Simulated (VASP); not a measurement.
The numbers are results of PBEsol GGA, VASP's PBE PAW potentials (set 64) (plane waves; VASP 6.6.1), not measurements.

A VASP calculation is set up with these files.

INCAR:
```
SYSTEM = Mg2Ge
PREC = Accurate
ENCUT = 480
EDIFF = 1E-7
NELM = 100
ALGO = Normal
LREAL = .FALSE.
LASPH = .TRUE.
ISMEAR = 0
SIGMA = 0.05
GGA = PS
LMAXMIX = 4
LWAVE = .FALSE.
LCHARG = .FALSE.
ISIF = 2
```

**KPOINTS**
```
Automatic mesh
0
Gamma
6 6 6
0 0 0
```

POSCAR:
```
Mg2Ge
1
    0.0000000000     3.1778672954     3.1778672954
    3.1778672954     0.0000000000     3.1778672954
    3.1778672954     3.1778672954     0.0000000000
Mg Ge
2 1
Direct
  0.2500000000   0.2500000000   0.2500000000
  0.7500000000   0.7500000000   0.7500000000
  0.0000000000   0.0000000000   0.0000000000
```

POTCAR, in this order: Mg Ge_d (PBE.64 set). Program: vasp_std.

Problem. Predict the energy per atom (σ→0), band gap (on the k-mesh).

Solution. 
| Item | Value |
|---|---|
| energy per atom (σ→0) | -296.5 kJ/mol-atom |
| band gap (on the k-mesh) | 0.07 eV |

**OSZICAR**
```
...
DAV:   7    -0.922149106585E+01    0.96615E-01   -0.30826E-01   516   0.394E+00    0.510E-01
DAV:   8    -0.922000964462E+01    0.14814E-02   -0.18073E-02   491   0.226E+00    0.113E-01
DAV:   9    -0.921967955047E+01    0.33009E-03   -0.19129E-03   521   0.770E-01    0.344E-02
DAV:  10    -0.921965395816E+01    0.25592E-04   -0.20648E-04   471   0.952E-02    0.100E-02
DAV:  11    -0.921965476658E+01   -0.80842E-06   -0.13923E-05   481   0.430E-02    0.680E-03
DAV:  12    -0.921965374783E+01    0.10187E-05   -0.62030E-06   496   0.239E-02    0.819E-04
DAV:  13    -0.921965367619E+01    0.71647E-07   -0.27964E-07   433   0.428E-03
   1 F= -.92196537E+01 E0= -.92194126E+01  d E =-.482222E-03
```

The compound is Mg2Ge in the antifluorite structure. It was relaxed first.
